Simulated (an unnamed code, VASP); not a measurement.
# SnTe (honeycomb SnTe bilayer, AB): VASP beside the unnamed code

Aim: how closely do two programs agree when they are given the same cell, functional and k mesh? Of the first pair: The structure shown is the start of the unnamed-code relaxation below; VASP solves that cell, so the two are compared at the walk's first step.

Calculated with the unnamed code; plane waves, with VASP 6.6.1 beside it; PBE with D3(BJ).

## 1. The starting structure

The cell holds 4 atoms: 2 Te and 2 Sn. Cell: a = 4.180 Å, b = 4.180 Å, c = 44.030 Å, α = 90.0°, β = 90.0°, γ = 120.0°. Vacuum lies along c.

## 2. The unnamed code: relaxation, PBE with D3(BJ)

The unnamed code runs on its default PAW (the set named soft_2) files.

The two programs are compared at the cell with which this relaxation starts, whose forces are those of its first step.

input.yaml reads:

```yaml
crystal:
  lattice:
    - [4.18, 0.0, 0.0]
    - [-2.09, 3.6199861878, 0.0]
    - [0.0, 0.0, 44.0300000007]
  atoms:
    - { symbol: Te, position: [0.6666666667, 0.3333333333, 0.4258460141] }
    - { symbol: Sn, position: [0.3333333333, 0.6666666667, 0.4642289348] }
    - { symbol: Te, position: [0.0, 0.0, 0.5357710652] }
    - { symbol: Sn, position: [0.6666666667, 0.3333333333, 0.5741539859] }
  periodic: [true, true, false]
kpoints:
  mp_grid: { grid: [12, 12, 1] }
hamiltonian:
  xc: pbe
  dispersion: d3bj
scf:
  occupations: { method: fermi_dirac, width: 0.05 }
  convergence: { dr2_threshold: 1.0e-09 }
relax:
  f_tol: 0.004
  max_steps: 90
  cell: {}
output:
  write_potential: true
  write_density: true
  volumetric_format: npy
```

On the command line:

```console
dft run input.yaml --threads 4 --pin off --max-ram 12288MiB --backend cpu --events-out ev --progress --plain --runs-dir out
```

Numbers of over 12 decimals in the logs are rounded to 6 here.

The log of the run:

```text
Warning: relax.cell: scf.convergence.dr2_threshold = 1e-9 eV is looser than the 1.46390968582e-10 eV advised for a relaxation that steers and ends on the stress (1e-10 eV for each atom of the cell: 4, times the square of relax.cell.stress_2d_tol = 0.05 N/m over 16.5 Å (the atoms' height at the walk's start and 5 Å past either face), 3.025e-2 GPa, over a crystal's default 0.05). What an SCF threshold leaves in a stress goes as its square root, and in the free energy as the threshold itself, and one threshold admits the most on a small cell: [figures from the program's tests cut] Set scf.convergence.dr2_threshold to 1.46390968582e-10 eV or tighter. [rest of the remark cut]
Engine: dft, aarch64-unknown-linux-gnu
Pseudopotentials: kind: paw
Pseudopotential: Te, paw, valence charge 16, recommended cutoff 420 eV (normal), Te.paw
Pseudopotential: Sn, paw, valence charge 14, recommended cutoff 420 eV (normal), Sn.paw
Functional definition: PBE
  parameter kappa = 0.804
  parameter beta = 0.066725
  exchange = pbe_x(kappa = kappa, mu = beta*pi^2/3)
  correlation = pbe_c(beta = beta)
Crystal: 4 atoms, lattice volume = 666.242 Å³
Basis set: ecut = 420 eV, 12873 PW (Γ), exchange–correlation on 60×60×600 points (8 copies of the dense FFT grid, shifted against one another)
Bands: 36, of which v1, the nominal top of the filled ones, is band 30 counted from 1 (29 counted from 0)
Symmetry: 6 space group operations
Space group: P3m1 (ITA 156), of the structure as read, at distance tolerance 8.7e-5 Å
k-points: 19 of 144 (time reversal used)
Non-local potential: Te, projectors of the file, l = 0: 2, l = 1: 2, l = 2: 2, l = 3: 2
Non-local potential: Sn, projectors of the file, l = 0: 2, l = 1: 2, l = 2: 2, l = 3: 2
PAW form: soft (Blöchl's): semilocal exchange-correlation on the pseudo side does not see the compensation charge
PAW one-centre angular grid: Te, 590 points (default); XC on 64 Gauss nodes
PAW one-centre angular grid: Sn, 590 points (default); XC on 64 Gauss nodes
Initial density: superposition of atomic densities (neutral atoms: chi_scale 0, normalization atom), corrected by the library's trained network
Initial wavefunctions: pseudopotential atomic-orbital guess
Functional: x = pbe(κ = 0.804, μ = 0.219515), c = pbe(β = 0.066725)
SCF iter   1: F=—  HF=-26010.187902 eV  |F-HF|=—  |Δ(HF+E_count)|=         —  Δρ=9.65e-4  dr2=1.04e-1  ethr=1.77e-3  ⟨swp⟩=14.9  Hψ=4275  notcnv=0
preconditioner: auto → Resta (q_TF=auto, 1.827 Å⁻¹)  ε∞=1.8  [insulator: Δε(μ)=0.884 eV  Ē_g=7.396 eV  σ=0.050 eV  W_gap=1.00  n_scr=66 (ndim 8)  ℏωp=6.4 eV  f_vac=0.756  D(μ)=0.00/eV (n_scr^D=0)  ε∞_Penn≈1.8  vacuum switching on, ρ_ref=4.0e-3 e/Å³]
SCF iter   2: F=—  HF=-26010.204770 eV  |F-HF|=—  |Δ(HF+E_count)|=   1.69e-2  Δρ=1.75e-3  dr2=4.89e-1  ethr=1.74e-4  ⟨swp⟩=5.4  Hψ=1827  notcnv=0  defer=14
SCF iter   3: F=—  HF=-26010.171263 eV  |F-HF|=—  |Δ(HF+E_count)|=   3.35e-2  Δρ=5.02e-4  dr2=3.05e-2  ethr=1.74e-4  ⟨swp⟩=4.3  Hψ=1093  notcnv=0  defer=14
SCF iter   4: F=—  HF=-26010.169528 eV  |F-HF|=—  |Δ(HF+E_count)|=   1.73e-3  Δρ=2.19e-4  dr2=1.46e-3  ethr=5.09e-5  ⟨swp⟩=1.7  Hψ=868  notcnv=0  defer=15
SCF iter   5: F=—  HF=-26010.169997 eV  |F-HF|=—  |Δ(HF+E_count)|=   4.69e-4  Δρ=1.55e-4  dr2=1.31e-3  ethr=2.43e-6  ⟨swp⟩=3.5  Hψ=1125  notcnv=0  defer=15
SCF iter   6: F=—  HF=-26010.169906 eV  |F-HF|=—  |Δ(HF+E_count)|=   9.02e-5  Δρ=6.81e-5  dr2=1.12e-4  ethr=2.18e-6  ⟨swp⟩=2.0  Hψ=761  notcnv=0  defer=15
SCF iter   7: F=—  HF=-26010.169910 eV  |F-HF|=—  |Δ(HF+E_count)|=   3.74e-6  Δρ=2.14e-5  dr2=1.30e-5  ethr=1.87e-7  ⟨swp⟩=3.2  Hψ=1097  notcnv=0  defer=15
SCF iter   8: F=—  HF=-26010.169905 eV  |F-HF|=—  |Δ(HF+E_count)|=   4.71e-6  Δρ=8.43e-6  dr2=1.51e-6  ethr=2.17e-8  ⟨swp⟩=2.0  Hψ=813  notcnv=0  defer=15
SCF iter   9: F=—  HF=-26010.169764 eV  |F-HF|=—  |Δ(HF+E_count)|=   1.41e-4  Δρ=2.40e-6  dr2=6.86e-8  ethr=2.52e-9  ⟨swp⟩=3.2  Hψ=1259  notcnv=0  defer=15
SCF iter  10: F=—  HF=-26010.169764 eV  |F-HF|=—  |Δ(HF+E_count)|=   2.31e-8  Δρ=8.08e-7  dr2=6.84e-9  ethr=1.14e-10  ⟨swp⟩=2.6  Hψ=1204  notcnv=0  defer=16
SCF iter  11: F=-26010.169764 eV  HF=-26010.169764 eV  |F-HF|=5.97e-10  |Δ(HF+E_count)|=   2.17e-9  Δρ=1.56e-7  dr2=2.31e-10  ethr=1.67e-12  ⟨swp⟩=9.9  Hψ=5102  notcnv=0
SCF 1 converged in 11 iterations: F = -26010.169764 eV  dr2 = 2.31e-10
[...]
SCF iter   7: F=-26010.194565 eV  HF=-26010.194565 eV  |F-HF|=1.93e-10  |Δ(HF+E_count)|=   2.44e-9  Δρ=2.66e-7  dr2=5.63e-10  ethr=1.67e-12  ⟨swp⟩=10.6  Hψ=5372  notcnv=0
SCF 8 converged in 7 iterations: F = -26010.194565 eV  dr2 = 5.63e-10
relax step   8: F+E_penalty+E_count = -26010.19456520 eV  Δ(F+E_penalty+E_count) = -2.823e-5 eV  max|allowed force component| = 2.519e-4 eV/Å  Δτ_max = 0.0014 Å  P = -0.002 N/m  Ω = 684.917 Å³  energy of the carried Pulay correction = -6.008e-4 eV  fix = [c, alpha, beta]  reactions: c -0.000 N/m  (7 SCF iters, accepted)
Initial wavefunctions: pseudopotential atomic-orbital guess (no wavefunctions were taken with the density)
iter 1 solved again at ethr=1.05e-6 eV; its pass at ethr=3.10e-3 eV (dr2=6.32e-4 eV) is discarded
SCF iter   1: F=—  HF=-26010.191877 eV  |F-HF|=—  |Δ(HF+E_count)|=         —  Δρ=8.20e-5  dr2=1.25e-6  ethr=1.05e-6  ⟨swp⟩=5.7  Hψ=6859  notcnv=0
eigensolver tolerance schedule: the retry pair's looser diagonalisation over-reported the residual by 504.77 of it (diagonalisation noise at 0.21 of the residual, at the tolerance the schedule requests for it); recorded, not acted on — ethr = c·dr2/N_el stays at c = 1.0e-1
SCF iter   2: F=—  HF=-26010.193995 eV  |F-HF|=—  |Δ(HF+E_count)|=   2.12e-3  Δρ=4.10e-5  dr2=7.13e-7  ethr=2.08e-9  ⟨swp⟩=3.8  Hψ=1541  notcnv=0
SCF iter   3: F=—  HF=-26010.194900 eV  |F-HF|=—  |Δ(HF+E_count)|=   9.05e-4  Δρ=1.68e-5  dr2=6.17e-6  ethr=1.19e-9  ⟨swp⟩=3.1  Hψ=1026  notcnv=0  recentre
SCF iter   4: F=—  HF=-26010.195088 eV  |F-HF|=—  |Δ(HF+E_count)|=   1.88e-4  Δρ=7.58e-6  dr2=2.76e-7  ethr=1.19e-9  ⟨swp⟩=2.7  Hψ=863  notcnv=0
SCF iter   5: F=—  HF=-26010.195149 eV  |F-HF|=—  |Δ(HF+E_count)|=   6.05e-5  Δρ=3.49e-6  dr2=4.37e-8  ethr=4.61e-10  ⟨swp⟩=2.7  Hψ=863  notcnv=0
SCF iter   6: F=—  HF=-26010.195174 eV  |F-HF|=—  |Δ(HF+E_count)|=   2.51e-5  Δρ=7.35e-7  dr2=2.18e-9  ethr=7.28e-11  ⟨swp⟩=2.7  Hψ=900  notcnv=0
SCF iter   7: F=-26010.195176 eV  HF=-26010.195176 eV  |F-HF|=5.56e-8  |Δ(HF+E_count)|=   2.23e-6  Δρ=1.09e-7  dr2=1.22e-10  ethr=1.67e-12  ⟨swp⟩=16.2  Hψ=5283  notcnv=0
SCF 9 converged in 7 iterations: F = -26010.195176 eV  dr2 = 1.22e-10
relax step   9: F+E_penalty+E_count = -26010.19517597 eV  Δ(F+E_penalty+E_count) = -6.108e-4 eV  max|allowed force component| = 3.616e-4 eV/Å  Δτ_max = 0.0000 Å  P = -0.003 N/m  Ω = 684.917 Å³  fix = [c, alpha, beta]  reactions: c -0.000 N/m  stress off target by 2.61e-3 N/m on what of the cell is left free  SCF on the basis re-selected at this cell (its energy is not comparable with the rows above)  (7 SCF iters)
basis re-selected at this cell: Δ(F+E_penalty+E_count) = -6.108e-4 eV, ΔP = -0.000 N/m vs the last step (what re-selecting the basis moved, of the pressure what is left beyond the Pulay correction that the steps carried, after the strain that the cell walked since its last selection, with what the two solves' SCF thresholds leave and, on support functions, any second-order correction that the steps lacked; it is no m [...]
WARN: The output density's exchange-correlation potential varies sharply where the density is thin. Do not read a vacuum level from v_tot or v_xc, or from such a field of the output density. On a cell that repeats whose density bears no net charge and no dipole along the vacuum's axis use v_es (v_loc + v_h of the components); under efield.dipole_correction with no amplitude use v_es + v_field, which holds any externa [...]
SCF converged after 7 iterations
Free energy (F): -26010.195176 eV
Harris-Foulkes:  -26010.195176 eV  (|F-HF|=5.56e-8)
Internal energy: -26010.194498 eV  (E = F + TS)
E sigma→0 (E₀):  -26010.194837 eV
Entropy (-TS):   -0.000678 eV (-0.170 meV/atom)
Fermi energy:    -4.065593 eV
--- Per-component energies (eV) ---
  E_band       = -1527.849960
  E_kinetic    = 730.780322
  E_local      = -177211.038046  (includes V_loc(G=0)·N_el)
  E_nonlocal   = -685.741775
  E_hartree    = 88750.332149
  E_xc         = -1013.070696
  E_vxc        = -398.761484  (∫ρ·V_xc dr)
  E_paw        = -17593.094067  (= ΣΔE_a)
  E_vpaw       = -1463.751976  (= ΣTr[D̂ρ^β])
  E_aug_tail   = -0.000387  (compensation charges beyond the density's cutoff)
  E_ewald      = 81012.790633
  E_disp       = -1.152631  (pairwise vdW)
  E_smearing   = -0.000678  (= −TS)
  E_closure    = -0.000000  (closes the sum)
  Σ components = -26010.195176   (vs F -26010.195176, Δ=0.00e0)
--- Forces (eV/Å), atoms counted from 1 ---
  atom   1  Te    -0.00000000     0.00000000     0.00036190
  atom   2  Sn     0.00000000     0.00000000    -0.00032562
  atom   3  Te     0.00000000     0.00000000    -0.00006402
  atom   4  Sn     0.00000000    -0.00000000     0.00002883
  max |Σ_I F_I| component: 1.09e-6 eV/Å
--- 2D stress c σ (N/m, compression-positive) ---
       -0.002613      -0.000000      -0.000000
        0.000000      -0.002613       0.000000
       -0.000000       0.000000      -0.000000
  P = ½ c Tr σ = -0.0026 N/m
--- Band table (eV; the first three rows and the last of 19) ---
  k-point 0: bands = [... 26 lower, -5.8345, -5.1250, -5.1250, -4.4872, -3.6536, -2.1707, -2.1707, -2.1371, ... 2 higher]
  k-point 1: bands = [... 26 lower, -5.9450, -5.6448, -5.2260, -4.3086, -3.3550, -2.4344, -2.0766, -1.7877, ... 2 higher]
  k-point 2: bands = [... 26 lower, -6.2104, -5.9224, -5.4731, -4.4904, -3.2608, -2.4176, -1.9078, -1.7713, ... 2 higher]
  k-point 18: bands = [... 26 lower, -7.2419, -6.9966, -6.3079, -5.9988, -3.3097, -2.9693, -2.0719, -1.2329, ... 2 higher]
  the weakly bound empty levels are not read free of the cell's end (no_gap_told)
--- Relaxed structure (8 steps of the walk, 8 accepted, 1 SCFs on fresh bases) ---
  F+E_penalty+E_count = -26010.19517597 eV   max|allowed force component| = 3.616e-4 eV/Å   (the final SCF, on the basis selected at the relaxed cell)
  cell:  # Å, volume = 684.9165 Å³
    - [4.238178, 0, 0]
    - [-2.119089, 3.670370, 0]
    - [0, 0, 44.0300000007]
  atoms:
    - { symbol: Te, position: [0.666667, 0.333333, 0.430977] }
    - { symbol: Sn, position: [0.333333, 0.666667, 0.468422] }
    - { symbol: Te, position: [1.734723475815249e-17, -9.25185853848912e-17, 0.531437] }
    - { symbol: Sn, position: [0.666667, 0.333333, 0.569164] }
```

It took 1.8 min on 4 threads of Arm Neoverse V1, shared host; peak memory 1.1 GiB.

## 3. VASP: single point, PBE with D3(BJ), start cell, pair 1

The same cell, functional, mesh and smearing now go to VASP, with its own data sets.

Lines of VASP's logs that name or quote its potential files are left out.

INCAR reads:

```
SYSTEM = SnTe
PREC = Accurate
ENCUT = 400
EDIFF = 1E-06
NELM = 120
ISMEAR = -1
SIGMA = 0.05
LREAL = .FALSE.
ALGO = Normal
GGA = PE
IVDW = 12
NBANDS = 26
LORBIT = 11
LWAVE = .FALSE.
LCHARG = .FALSE.
ISIF = 2
LDIPOL = .TRUE.
IDIPOL = 3
DIPOL = 0.5 0.5 0.5
LVHAR = .TRUE.
LASPH = .TRUE.
GGA_COMPAT = .FALSE.
EFERMI = MIDGAP
NELMDL = -8
KPAR = 2
```

POSCAR reads:

```
SnTe
1.0
    4.1800000000      0.0000000000      0.0000000000
   -2.0900000000      3.6199860000      0.0000000000
    0.0000000000      0.0000000000     44.0300000000
Te Sn
2 2
Direct
    0.6666666667      0.3333333333      0.4258460141
    0.0000000000      0.0000000000      0.5357710652
    0.3333333333      0.6666666667      0.4642289348
    0.6666666667      0.3333333333      0.5741539859
```

KPOINTS reads:

```
Automatic mesh
0
Gamma
12 12 1
0 0 0
```

PAW data sets: Te and Sn_d (PBE family, release 64).

On the command line:

```console
mpirun -np 2 vasp_std
```

The log of the run:

```text
[banner, memory and clock lines left out]
running    2 mpi-ranks, on    1 nodes
 distrk:  each k-point on    1 cores,    2 groups
 distr:  one band on    1 cores,    1 groups

 POSCAR found type information on POSCAR TeSn
 POSCAR found :  2 types and       4 ions
 LDA part: xc-table for (Slater+PW92), standard interpolation
 POSCAR, INCAR and KPOINTS ok, starting setup
 FFT: planning ... GRIDC
 FFT: planning ... GRID_SOFT
 FFT: planning ... GRID
 WAVECAR not read
 entering main loop
       N       E                     dE             d eps       ncg     rms          rms(c)
DAV:   1     0.229342206331E+03    0.22934E+03   -0.14827E+04  1364   0.935E+02
DAV:   2     0.770860517354E+01   -0.22163E+03   -0.21908E+03  1224   0.235E+02
DAV:   3    -0.140199218070E+02   -0.21729E+02   -0.21660E+02  1238   0.877E+01
DAV:   4    -0.148245254164E+02   -0.80460E+00   -0.80361E+00  1292   0.199E+01
DAV:   5    -0.148423897736E+02   -0.17864E-01   -0.17862E-01  1358   0.314E+00
DAV:   6    -0.148431157360E+02   -0.72596E-03   -0.72596E-03  1488   0.561E-01
DAV:   7    -0.148431314688E+02   -0.15733E-04   -0.15733E-04  1514   0.755E-02
DAV:   8    -0.148431319600E+02   -0.49121E-06   -0.49127E-06  1188   0.124E-02    0.646E+00
DAV:   9    -0.146680584720E+02    0.17507E+00   -0.12196E+00  1240   0.595E+00    0.463E+00
DAV:  10    -0.146931643620E+02   -0.25106E-01   -0.86045E-01  1116   0.365E+00    0.115E+00
DAV:  11    -0.146469625120E+02    0.46202E-01   -0.30600E-01  1096   0.234E+00    0.335E-01
DAV:  12    -0.146489635859E+02   -0.20011E-02   -0.29220E-02  1200   0.705E-01    0.227E-01
DAV:  13    -0.146488322169E+02    0.13137E-03   -0.32055E-03  1108   0.266E-01    0.116E-01
DAV:  14    -0.146488527291E+02   -0.20512E-04   -0.15601E-03  1322   0.150E-01    0.846E-02
[...]
DAV:  20    -0.146490422273E+02   -0.31858E-04   -0.11331E-06   870   0.375E-03    0.397E-03
DAV:  21    -0.146490723877E+02   -0.30160E-04   -0.28476E-06   870   0.328E-03    0.186E-03
DAV:  22    -0.146490814164E+02   -0.90287E-05   -0.26547E-07   892   0.236E-03    0.753E-04
DAV:  23    -0.146490915258E+02   -0.10109E-04   -0.42145E-07   844   0.170E-03    0.112E-03
DAV:  24    -0.146490963888E+02   -0.48629E-05   -0.12047E-07   856   0.978E-04    0.828E-04
DAV:  25    -0.146490991149E+02   -0.27261E-05   -0.28628E-08   732   0.475E-04    0.348E-04
DAV:  26    -0.146491015343E+02   -0.24194E-05   -0.58801E-08   786   0.597E-04    0.394E-04
DAV:  27    -0.146491019086E+02   -0.37432E-06   -0.65200E-10   620   0.224E-04
   1 F= -.15789253E+02 E0= -.15789200E+02  d E =-.106398E-03
```

(Continued in part 2 of 2.)

[Lines on the potential files, build, host, timing and source positions are cut from VASP's logs without a mark.]

[Logs are printed without paths, hosts, clocks, repeated set-up lines and the standing remarks that a program may print on its own settings, such as how far it seeks lower states.]

[Hosts, paths, dates, database ids (printed as entryN), source tags and the programs' standing remarks are cut or masked in the printed files.]

[VASP runs that did not converge can be left out without a line of their own.]
